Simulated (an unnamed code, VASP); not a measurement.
# MoSeO (2H-MoOSe monolayer): VASP beside the unnamed code, part 2 of 2

One calculation is typed for both programs; each brings its own data sets. How far apart do they land? Of the first pair: The structure shown is the start of the unnamed-code relaxation below; VASP solves that cell, so the two are compared at the walk's first step.

VASP 6.6.1 and the unnamed code.

So far: The structure; the unnamed code: relaxation, PBE with D3(BJ); VASP: single point, PBE with D3(BJ), start cell, pair 1.

### 3. VASP: single point, PBE with D3(BJ), start cell, pair 1 (continued)

Level of this step: PBE with D3(BJ), no spin polarisation; plane waves and PAW (Se, Mo_sv, O) (VASP).

Numbers of over 12 decimals in the logs are rounded to 6 here.

Parts of OUTCAR (step 3):

```text
ion  position               nearest neighbor table
   1  0.333  0.667  0.303-   2 2.61   2 2.61   2 2.61
   2  1.000  1.000  0.367-   3 2.07   3 2.07   3 2.07   1 2.61   1 2.61   1 2.61
   3  0.333  0.667  0.402-   2 2.07   2 2.07   2 2.07

  LATTYP: Found a hexagonal cell.
 ALAT       =     3.0738520000
 C/A-ratio  =     9.6726042763

 Subroutine GETGRP returns: Found  6 space group operations
 (whereof  6 operations were pure point group operations)

The static configuration has the point symmetry C_3v.

 Found     19 irreducible k-points:

   k-points           NKPTS =     19   k-points in BZ     NKDIM =     19   number of bands    NBANDS=     19

   dimension x,y,z NGX =    24 NGY =   24 NGZ =  224
   dimension x,y,z NGXF=    48 NGYF=   48 NGZF=  448

   ENCUT  =  520.0 eV  38.22 Ry    6.18 a.u.   5.72  5.72 55.28*2*pi/ulx,y,z

   NELECT =      26.0000    total number of electrons

 k-points in reciprocal lattice and weights: Automatic mesh
   0.00000000  0.00000000  0.00000000       0.007
   0.08333333 -0.00000000  0.00000000       0.042
   0.16666667 -0.00000000  0.00000000       0.042
   0.25000000 -0.00000000  0.00000000       0.042
   0.33333333 -0.00000000  0.00000000       0.042
   0.41666667 -0.00000000  0.00000000       0.042
   0.50000000 -0.00000000  0.00000000       0.021
   0.08333333  0.08333333  0.00000000       0.042
   0.16666667  0.08333333  0.00000000       0.083
[...]
0.33333333  0.25000000  0.00000000       0.083
   0.33333333  0.33333333  0.00000000       0.014

 dipolmoment           0.000000      0.000000      0.091875 electrons x Angstroem

 average (electrostatic) potential at core
       1 -61.8700       2 -85.5301       3 -79.0313

 E-fermi :  -2.3771

 k-point     1 :       0.0000    0.0000    0.0000
  band No.  band energies     occupation
    ...
      9      -8.1554      2.00000
     10      -6.8288      2.00000
     11      -4.0628      2.00000
     12      -4.0628      2.00000
     13      -2.5884      1.97115
     14      -0.5013      0.00000
     15      -0.5013      0.00000
     16      -0.1395      0.00000
     17      -0.1395      0.00000
     18       0.5338      0.00000
    ...

 k-point     2 :       0.0833   -0.0000    0.0000
  band No.  band energies     occupation
    ...
      9      -8.1043      2.00000
     10      -6.7212      2.00000
     11      -4.3272      2.00000
     12      -4.1432      2.00000
     13      -2.6963      1.99662
     14      -0.7861      0.00000
     15      -0.4943      0.00000
     16      -0.4239      0.00000
     17      -0.1342      0.00000
     18       0.7485      0.00000
    ...

 k-point     3 :       0.1667   -0.0000    0.0000
  band No.  band energies     occupation
    ...
      9      -7.9840      2.00000
     10      -6.5155      2.00000
     11      -5.1011      2.00000
     12      -4.2942      2.00000
     13      -3.1184      2.00000
     14      -1.5152      0.00000
     15      -0.7106      0.00000
     16      -0.3409      0.00000
     17       0.1109      0.00000
     18       1.1959      0.00000
    ...

 Edisp (eV)   -0.74227

  Total      -1.34346    -1.34346    -2.88877     0.00000     0.00000     0.00000
  in kB      -8.84735    -8.84735   -19.02396     0.00000     0.00000     0.00000
  external pressure =      -12.24 kB  Pullay stress =        0.00 kB

  energy-cutoff  :      520.00
  volume of cell :      243.29
      direct lattice vectors                 reciprocal lattice vectors
     3.073852000  0.000000000  0.000000000     0.325324707  0.187826301  0.000000000
    -1.536926000  2.662034000  0.000000000     0.000000000  0.375652602  0.000000000
     0.000000000  0.000000000 29.732154000     0.000000000  0.000000000  0.033633621

 POSITION                                       TOTAL-FORCE (eV/Angst)
 -----------------------------------------------------------------------------------
      0.00000      1.77469      9.00000        -0.000000      0.000000      1.799524
      1.53693      2.66203     10.90833         0.000000      0.000000     -2.342523
      0.00000      1.77469     11.96608        -0.000000     -0.000000      0.542999
 -----------------------------------------------------------------------------------
    total drift:                               -0.000000      0.001053      0.000031

  FREE ENERGIE OF THE ION-ELECTRON SYSTEM (eV)
  ---------------------------------------------------
  free  energy   TOTEN  =       -23.3771611742 eV

  energy  without entropy=      -23.3769218136  energy(sigma->0) =      -23.37704149

 vacuum level on the upper side and lower side of the slab         3.351         1.319

 total charge
# of ion       s       p       d       tot
------------------------------------------
    1        1.491   2.283   0.061   3.836
    2        2.264   6.202   3.798  12.264
    3        1.574   3.396   0.000   4.971
--------------------------------------------------
tot          5.329  11.882   3.859  21.070

[... 3 further parts left out ...]
```

This run has no spin polarisation, so a moment on Mo, if there is one, isn't seen.

### 4. Side by side

Known differences besides the potentials themselves: the unnamed code cuts the interaction across the vacuum, VASP repeats the sheet with a dipole correction (LDIPOL); the data sets hold 36 valence electrons in the unnamed code (on its default PAW (the set named soft_2) files) and 26 in VASP; the cutoff is 420 eV in the unnamed code and 520 eV in VASP. Total energies have different zeros and are not compared.

Forces (eV/Å; atoms numbered as in POSCAR):

```csv
atom,"unnamed code x, y, z","VASP x, y, z"
Se1,"0.000, 0.000, 1.830","0.000, 0.000, 1.800"
Mo2,"0.000, 0.000, -2.334","0.000, 0.000, -2.343"
O3,"0.000, 0.000, 0.504","0.000, 0.000, 0.543"
```

The forces differ by 17 meV/Å r.m.s., which is 1.7 % of the r.m.s. force of 1.001 eV/Å (both taken over all components). Where the cell holds vacuum, a pressure given here is an average over it and none of the material.

### 5. The unnamed code: relaxation, PBE with D3(BJ)

This run makes the geometry at which the two programs are then compared.

The structure compared here is the end of the unnamed-code relaxation.

This is the run of step 2 again, met here at its other cell.

### 6. VASP: single point, PBE with D3(BJ), relaxed cell, pair 2

The same cell, functional, mesh and smearing now go to VASP, with its own data sets.

File INCAR:

```
SYSTEM = MoSeO
PREC = Accurate
ENCUT = 520
EDIFF = 1E-06
NELM = 120
ISMEAR = -1
SIGMA = 0.05
LREAL = .FALSE.
ALGO = Normal
GGA = PE
IVDW = 12
NBANDS = 19
LASPH = .TRUE.
LORBIT = 11
LWAVE = .FALSE.
LCHARG = .FALSE.
ISIF = 2
LDIPOL = .TRUE.
IDIPOL = 3
DIPOL = 0.5 0.5 0.357
LVHAR = .TRUE.
GGA_COMPAT = .FALSE.
EFERMI = MIDGAP
NELMDL = -8
```

File POSCAR:

```
MoSeO
1.0
    3.0462914802      0.0000000000      0.0000000000
   -1.5231457401      2.6381658092      0.0000000000
    0.0000000000      0.0000000000     29.7321540144
Se Mo O
1 1 1
Direct
    0.3333333333      0.6666666667      0.3050918175
    1.0000000000      0.0000000000      0.3647065905
    0.3333333333      0.6666666667      0.4022532343
```

File KPOINTS:

```
Automatic mesh
0
Gamma
12 12 1
0 0 0
```

PAW data sets: Se, Mo_sv and O (PBE family, release 64).

Command:

```
mpirun -np 1 vasp_std
```

The log of the run:

```text
[... set-up lines as in an earlier step ...]
 entering main loop
       N       E                     dE             d eps       ncg     rms          rms(c)
DAV:   1     0.167816797614E+03    0.16782E+03   -0.13227E+04  1010   0.104E+03
DAV:   2    -0.110013594423E+02   -0.17882E+03   -0.17443E+03  1000   0.239E+02
DAV:   3    -0.256821597375E+02   -0.14681E+02   -0.14569E+02   986   0.656E+01
DAV:   4    -0.259102780257E+02   -0.22812E+00   -0.22661E+00   976   0.803E+00
[...]
DAV:  25    -0.227714055470E+02   -0.21908E-05   -0.57168E-08   594   0.831E-04    0.310E-04
DAV:  26    -0.227714065579E+02   -0.10109E-05   -0.15108E-08   514   0.558E-04    0.852E-05
DAV:  27    -0.227714071505E+02   -0.59261E-06   -0.10633E-08   502   0.281E-04
   1 F= -.23536648E+02 E0= -.23536646E+02  d E =-.462855E-05
```

From OUTCAR (step 6):

```text
 Edisp (eV)   -0.76524

  Total       0.11456     0.11456     0.10544     0.00000    -0.00000     0.00000
  in kB       0.76814     0.76814     0.70701     0.00000    -0.00000     0.00000
  external pressure =        0.75 kB  Pullay stress =        0.00 kB

 POSITION                                       TOTAL-FORCE (eV/Angst)
 -----------------------------------------------------------------------------------
     -0.00000      1.75878      9.07104         0.000000     -0.000000     -0.048989
      0.00000      0.00000     10.84351         0.000000     -0.000000      0.007316
     -0.00000      1.75878     11.95986        -0.000000      0.000000      0.041672
 -----------------------------------------------------------------------------------
    total drift:                                0.000000     -0.000000      0.000112

  FREE ENERGIE OF THE ION-ELECTRON SYSTEM (eV)
  ---------------------------------------------------
  free  energy   TOTEN  =       -23.5366484499 eV

  energy  without entropy=      -23.5366438214  energy(sigma->0) =      -23.53664614

[... 1 part as in an earlier step ...]

[... 2 further parts left out ...]
[key lines of the parts left out:]
E-fermi :  -2.4951
```

### 7. Comparison

What differs besides the data sets and the points named for the pairs above, as far as they apply: the data sets hold 36 valence electrons in the unnamed code (on its default PAW (the set named soft_2) files) and 26 in VASP. Total energies have different zeros and are not compared.

Both answers:

| quantity | unnamed code | VASP | difference |
| --- | --- | --- | --- |
| gap on the k mesh (eV) | 0.889 | 0.889 | 0.000 |

Forces (eV/Å; atoms numbered as in POSCAR):

```
atom      unnamed x, y, z          VASP x, y, z
 Se1  0.000, 0.000, 0.000  0.000, 0.000, -0.049
 Mo2  0.000, 0.000, 0.000   0.000, 0.000, 0.007
  O3  0.000, 0.000, 0.000   0.000, 0.000, 0.042
```

The forces differ by 22 meV/Å r.m.s., where the r.m.s. force is 0.000 eV/Å in the unnamed code and 0.022 eV/Å in VASP: the atoms lie near their places of rest in the unnamed code, so a percentage would say little (all taken over all components). A gap on the mesh is an upper bound, since the band edges may lie between its points. Where the cell holds vacuum, a pressure given here is an average over it and none of the material.

### 8. What the set-up changes

Further runs change the set-up of one program: the unnamed code's method, potentials or start, or VASP's data sets, cutoff or form of LDA. The table gives the unnamed code less VASP for each quantity, since a change that brings one quantity closer may part another.

```csv
run,r.m.s. force difference (meV/Å),gap on the k mesh (eV)
as above,22,1.5e-4
"VASP with the data sets Se_sv_GW, Mo and O and a cutoff of 620 eV",98,0.074
```

### 9. What came out

```json
{
 "r.m.s. force difference (single point, PBE with D3(BJ), start cell, pair 1)": "1.7 % of the r.m.s. force",
 "r.m.s. force difference (single point, PBE with D3(BJ), relaxed cell, pair 2)": "22 meV/Å"
}
```

The r.m.s. force difference is 22 meV/Å (single point, PBE with D3(BJ), relaxed cell, pair 2), beyond the 12 meV/Å picked in this series as the mark of a large difference. The data sets hold unlike numbers of valence electrons (36 in the unnamed code and 26 in VASP), so part of the differences may come from the potentials. Single point, PBE with D3(BJ), relaxed cell, pair 2, VASP with the data sets Se_sv_GW, Mo and O and a cutoff of 620 eV: r.m.s. force difference goes from 22 to 98 meV/Å; the difference in gap on the k mesh goes from 1.5e-4 to 0.074 eV. How closely two codes agree says nothing of how well the functional describes the real material.

[Lines on the potential files, build, host, timing and source positions are cut from VASP's logs without a mark.]

[Logs are printed without paths, hosts, clocks, repeated set-up lines and the standing remarks that a program may print on its own settings, such as how far it seeks lower states.]

[Hosts, paths, dates, database ids (printed as entryN), source tags and the programs' standing remarks are cut or masked in the printed files.]

[VASP runs that did not converge can be left out without a line of their own.]
